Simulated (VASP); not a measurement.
Elastic constants (GPa) of a crystal from PBEsol GGA, VASP's PBE PAW potentials (set 64) run with VASP:

|  | xx | yy | zz | yz | xz | xy |
|---|---|---|---|---|---|---|
| xx | 79.4 | 36.2 | 36.2 | 0.0 | 0.0 | 0.0 |
| yy | 36.2 | 79.4 | 36.2 | 0.0 | 0.0 | 0.0 |
| zz | 36.2 | 36.2 | 79.4 | 0.0 | 0.0 | 0.0 |
| yz | 0.0 | 0.0 | 0.0 | 37.7 | 0.0 | 0.0 |
| xz | 0.0 | 0.0 | 0.0 | 0.0 | 37.7 | 0.0 |
| xy | 0.0 | 0.0 | 0.0 | 0.0 | 0.0 | 37.7 |

The constants come from finite differences with the ions relaxed, on a Γ-centred 9×9×9 k-mesh with 0.1 eV smearing.

Q: Work out the Voigt, Reuss and Hill moduli, Young's modulus and Poisson's ratio.

A: All eigenvalues are positive (smallest 37.7 GPa), so the crystal is stable. K_V = (C11+C22+C33+2(C12+C13+C23))/9 = (238.2 + 2×108.6)/9 = 50.6 GPa; G_V = (238.2 − 108.6 + 3×113.1)/15 = 31.3 GPa. From the compliances, K_R = 50.6 GPa and G_R = 29.0 GPa. Hill: K = 50.6 GPa, G = 30.2 GPa, E = 9KG/(3K+G) = 75.5 GPa, ν = (3K−2G)/(2(3K+G)) = 0.251. K/G = 1.68, below Pugh's 1.75; universal anisotropy A^U = 0.38.

Q: With a density of 5.58 g/cm³, what are the mean sound speeds?

A: v_l = √((K+4G/3)/ρ) = 4.03 km/s and v_t = √(G/ρ) = 2.32 km/s. The crystal is GaSb (zinc blende), cubic.

The compound is GaSb in the zinc blende structure. It was relaxed first.
